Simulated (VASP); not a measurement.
These are PBEsol GGA, VASP's PBE PAW potentials (set 64) (plane waves; VASP) values and carry that method's errors.

A VASP calculation is set up with these files.

### KPOINTS
```
Automatic mesh
0
Gamma
6 6 4
0 0 0
```

INCAR:
```
SYSTEM=SnS2
PREC=Accurate; ENCUT=480; LREAL=F
LASPH=T
EDIFF=1E-7; NELM=100; ALGO=Normal
LMAXMIX=4
ISMEAR=0; SIGMA=0.05
GGA=PS
IBRION=2; NSW=40; ISIF=3
EDIFFG=-0.01; PSTRESS=300
LWAVE=F; LCHARG=F
```

POSCAR:
```
SnS2
1
    1.8267818885    -3.1640793221    -0.0000000000
    1.8267818885     3.1640793221     0.0000000000
    0.0000000000    -0.0000000000     6.0174658960
Sn S
1 2
Direct
  0.0000000000   0.0000000000   0.0000000000
  0.3333330000   0.6666670000   0.2449533768
  0.6666670000   0.3333330000   0.7550466232
```

POTCAR, in this order: Sn_d S (PBE.64 set). Program: vasp_std.

The resulting files:

**OSZICAR**
```
...
DAV:   1    -0.135208875625E+02   -0.27802E+00   -0.19054E+01   943   0.391E+01    0.456E+00
DAV:   2    -0.132490928458E+02    0.27179E+00   -0.13096E+00  1051   0.134E+01    0.234E+00
DAV:   3    -0.131422475069E+02    0.10685E+00   -0.15924E-01  1119   0.480E+00    0.979E-01
DAV:   4    -0.131249661536E+02    0.17281E-01   -0.30635E-02  1096   0.236E+00    0.313E-01
DAV:   5    -0.131245096991E+02    0.45645E-03   -0.44267E-03  1191   0.761E-01    0.137E-01
DAV:   6    -0.131244746938E+02    0.35005E-04   -0.44870E-04  1006   0.187E-01    0.371E-02
DAV:   7    -0.131244743071E+02    0.38669E-06   -0.31806E-05  1094   0.657E-02    0.143E-02
DAV:   8    -0.131244737139E+02    0.59324E-06   -0.59142E-06  1057   0.189E-02    0.693E-03
DAV:   9    -0.131244736548E+02    0.59058E-07   -0.76084E-07   920   0.977E-03
  11 F= -.39237276E+01 E0= -.39231525E+01  d E =-.806998E-01
       N       E                     dE             d eps       ncg     rms          rms(c)
DAV:   1    -0.131018431956E+02    0.22631E-01   -0.62038E-01   932   0.748E+00    0.780E-01
DAV:   2    -0.130929942687E+02    0.88489E-02   -0.40624E-02  1022   0.263E+00    0.428E-01
DAV:   3    -0.130894553351E+02    0.35389E-02   -0.56614E-03  1062   0.122E+00    0.169E-01
DAV:   4    -0.130889839834E+02    0.47135E-03   -0.11560E-03  1191   0.458E-01    0.550E-02
DAV:   5    -0.130889697059E+02    0.14278E-04   -0.15821E-04  1258   0.147E-01    0.207E-02
DAV:   6    -0.130889691704E+02    0.53544E-06   -0.21199E-05  1040   0.521E-02    0.480E-03
DAV:   7    -0.130889692231E+02   -0.52681E-07   -0.11511E-06  1057   0.137E-02    0.292E-03
DAV:   8    -0.130889691872E+02    0.35883E-07   -0.10857E-07   550   0.345E-03
  12 F= -.39256449E+01 E0= -.39250620E+01  d E =-.826171E-01
       N       E                     dE             d eps       ncg     rms          rms(c)
DAV:   1    -0.130832307436E+02    0.57385E-02   -0.16276E-02   951   0.123E+00    0.125E-01
DAV:   2    -0.130829968899E+02    0.23385E-03   -0.10633E-03  1032   0.448E-01    0.694E-02
DAV:   3    -0.130829048099E+02    0.92080E-04   -0.15269E-04  1111   0.204E-01    0.272E-02
DAV:   4    -0.130828933758E+02    0.11434E-04   -0.30404E-05  1175   0.745E-02    0.866E-03
DAV:   5    -0.130828932742E+02    0.10159E-06   -0.43650E-06  1254   0.243E-02    0.321E-03
DAV:   6    -0.130828934253E+02   -0.15109E-06   -0.59982E-07   982   0.928E-03    0.765E-04
DAV:   7    -0.130828934311E+02   -0.58030E-08   -0.25644E-08   457   0.244E-03
  13 F= -.39256638E+01 E0= -.39250802E+01  d E =-.826360E-01
       N       E                     dE             d eps       ncg     rms          rms(c)
DAV:   1    -0.131441665978E+02   -0.61273E-01   -0.79507E-01   961   0.888E+00    0.819E-01
DAV:   2    -0.131389150714E+02    0.52515E-02   -0.51972E-02   975   0.248E+00    0.352E-01
DAV:   3    -0.131361543545E+02    0.27607E-02   -0.56944E-03  1054   0.110E+00    0.159E-01
DAV:   4    -0.131357375111E+02    0.41684E-03   -0.10526E-03  1181   0.474E-01    0.735E-02
DAV:   5    -0.131356817250E+02    0.55786E-04   -0.11606E-04  1277   0.171E-01    0.230E-02
DAV:   6    -0.131356773810E+02    0.43440E-05   -0.18590E-05  1048   0.459E-02    0.115E-02
DAV:   7    -0.131356766926E+02    0.68845E-06   -0.16404E-06  1098   0.135E-02    0.308E-03
DAV:   8    -0.131356767538E+02   -0.61241E-07   -0.16121E-07   483   0.684E-03
  14 F= -.39274430E+01 E0= -.39269028E+01  d E =-.177916E-02
       N       E                     dE             d eps       ncg     rms          rms(c)
DAV:   1    -0.131230549684E+02    0.12622E-01   -0.55394E-02   953   0.230E+00    0.212E-01
DAV:   2    -0.131227015944E+02    0.35337E-03   -0.36168E-03   983   0.668E-01    0.923E-02
DAV:   3    -0.131225101098E+02    0.19148E-03   -0.39765E-04  1067   0.297E-01    0.397E-02
DAV:   4    -0.131224846910E+02    0.25419E-04   -0.71071E-05  1179   0.122E-01    0.175E-02
DAV:   5    -0.131224825711E+02    0.21198E-05   -0.85674E-06  1293   0.456E-02    0.549E-03
DAV:   6    -0.131224828419E+02   -0.27072E-06   -0.14114E-06  1020   0.133E-02    0.280E-03
DAV:   7    -0.131224829937E+02   -0.15182E-06   -0.10068E-07   507   0.367E-03    0.817E-04
DAV:   8    -0.131224829753E+02    0.18416E-07   -0.27031E-08   418   0.295E-03
  15 F= -.39277024E+01 E0= -.39271521E+01  d E =-.203857E-02
       N       E                     dE             d eps       ncg     rms          rms(c)
DAV:   1    -0.130771353770E+02    0.45348E-01   -0.29677E-01  1019   0.699E+00    0.500E-01
DAV:   2    -0.130737901844E+02    0.33452E-02   -0.17370E-02  1125   0.197E+00    0.287E-01
DAV:   3    -0.130725017557E+02    0.12884E-02   -0.27036E-03  1054   0.967E-01    0.973E-02
DAV:   4    -0.130724442244E+02    0.57531E-04   -0.35106E-04  1203   0.202E-01    0.339E-02
DAV:   5    -0.130724380103E+02    0.62141E-05   -0.17925E-05  1207   0.520E-02    0.106E-02
DAV:   6    -0.130724387515E+02   -0.74112E-06   -0.23827E-06  1151   0.172E-02    0.365E-03
DAV:   7    -0.130724387943E+02   -0.42824E-07   -0.13010E-07   581   0.316E-03
  16 F= -.39284736E+01 E0= -.39279364E+01  d E =-.771240E-03
       N       E                     dE             d eps       ncg     rms          rms(c)
DAV:   1    -0.130812473660E+02   -0.88086E-02   -0.86122E-03  1019   0.120E+00    0.842E-02
DAV:   2    -0.130811534008E+02    0.93965E-04   -0.50458E-04  1119   0.334E-01    0.498E-02
DAV:   3    -0.130811159820E+02    0.37419E-04   -0.75864E-05  1052   0.162E-01    0.174E-02
DAV:   4    -0.130811129753E+02    0.30067E-05   -0.10476E-05  1251   0.363E-02    0.575E-03
DAV:   5    -0.130811120124E+02    0.96288E-06   -0.53532E-07  1098   0.913E-03    0.176E-03
DAV:   6    -0.130811117675E+02    0.24491E-06   -0.51727E-08   451   0.274E-03    0.571E-04
DAV:   7    -0.130811117582E+02    0.92978E-08   -0.13850E-08   417   0.163E-03
  17 F= -.39285087E+01 E0= -.39279706E+01  d E =-.806373E-03
       N       E                     dE             d eps       ncg     rms          rms(c)
DAV:   1    -0.130838536218E+02   -0.27419E-02   -0.16745E-03  1067   0.469E-01    0.414E-02
DAV:   2    -0.130838279039E+02    0.25718E-04   -0.11422E-04  1034   0.155E-01    0.213E-02
DAV:   3    -0.130838182834E+02    0.96205E-05   -0.17340E-05  1146   0.699E-02    0.811E-03
DAV:   4    -0.130838167501E+02    0.15333E-05   -0.18845E-06  1219   0.193E-02    0.360E-03
DAV:   5    -0.130838163969E+02    0.35319E-06   -0.16401E-07   628   0.751E-03    0.698E-04
DAV:   6    -0.130838163612E+02    0.35753E-07   -0.15340E-07   511   0.469E-03
  18 F= -.39285258E+01 E0= -.39279881E+01  d E =-.170481E-04
       N       E                     dE             d eps       ncg     rms          rms(c)
DAV:   1    -0.130841203913E+02   -0.30399E-03   -0.21231E-05  1059   0.526E-02    0.470E-03
DAV:   2    -0.130841200739E+02    0.31742E-06   -0.14565E-06  1038   0.174E-02    0.242E-03
DAV:   3    -0.130841199068E+02    0.16713E-06   -0.17437E-07   528   0.788E-03    0.849E-04
DAV:   4    -0.130841198453E+02    0.61482E-07   -0.70659E-08   439   0.335E-03
  19 F= -.39285259E+01 E0= -.39279882E+01  d E =-.171452E-04
       N       E                     dE             d eps       ncg     rms          rms(c)
DAV:   1    -0.130810455803E+02    0.30743E-02   -0.12625E-03  1009   0.442E-01    0.425E-02
DAV:   2    -0.130810179288E+02    0.27652E-04   -0.80877E-05  1042   0.123E-01    0.193E-02
DAV:   3    -0.130810093099E+02    0.86188E-05   -0.19848E-05  1053   0.749E-02    0.675E-03
DAV:   4    -0.130810090155E+02    0.29446E-06   -0.25856E-06  1234   0.199E-02    0.288E-03
DAV:   5    -0.130810091538E+02   -0.13836E-06   -0.15073E-07   533   0.688E-03    0.114E-03
DAV:   6    -0.130810092618E+02   -0.10794E-06   -0.10346E-07   420   0.386E-03    0.297E-04
DAV:   7    -0.130810092588E+02    0.29740E-08   -0.27229E-08   415   0.267E-03
  20 F= -.39285376E+01 E0= -.39279998E+01  d E =-.117028E-04
```

### OUTCAR
```
------------------------ aborting loop because EDIFF is reached ----------------------------------------
  FORCE on cell =-STRESS in cart. coord.  units (eV):
  Direction    XX          YY          ZZ          XY          YZ          ZX
  --------------------------------------------------------------------------------------
  Total        9.1425430      9.1425554      9.1603623     -0.0000000      0.0000000      0.0000000
  in kB      299.6745576    299.6749630    300.2586410     -0.0000000      0.0000000      0.0000000
  external PRESSURE =      -0.1306128 kB  Pullay stress =     300.0000000 kB
  volume of cell :       48.88
      direct lattice vectors                 reciprocal lattice vectors
     1.720005689 -2.979139258 -0.000000000     0.290696713 -0.167833712  0.000000000
     1.720005689  2.979139258  0.000000000     0.290696713  0.167833712 -0.000000000
     0.000000000  0.000000000  4.769545949    -0.000000000 -0.000000000  0.209663563
  FREE ENERGIE OF THE ION-ELECTRON SYSTEM (eV)
  ---------------------------------------------------
  free  energy   TOTEN  =       -13.0810092588 eV

  energy  without entropy=      -13.0799337659  energy(sigma->0) =      -13.08047151
  enthalpy is  TOTEN    =        -3.9285375934 eV   P V=        9.1524716654

 reached required accuracy - stopping structural energy minimisation
```
(Selected blocks of OUTCAR.)

CONTCAR:
```
SnS2
   1.00000000000000
     1.7200056892752376   -2.9791392581433551   -0.0000000000000000
     1.7200056892752376    2.9791392581433551    0.0000000000000000
     0.0000000000000000    0.0000000000000000    4.7695459493966110
  Sn              S
     1     2
Direct
     1.0000000000000000    0.0000000000000000    0.0000000000000000
     0.3333330000000032    0.6666669999999968    0.3054257059684475
     0.6666669999999968    0.3333330000000032    0.6945742940315526
```

Energy and stress use the plane-wave basis of the starting cell. Without a dispersion term in the relaxation, distances and binding between the weakly bound layers, chains or molecules are unreliable, and so is what depends on them.

The compound is SnS2 in the 1T layered structure. This run relaxes it under an external pressure of 30 GPa. Symmetry was kept, so distortions that lower it aren't found. The k-mesh is coarse (spacing up to 0.35 per Å, 2π included), so the numbers may not be converged in it.
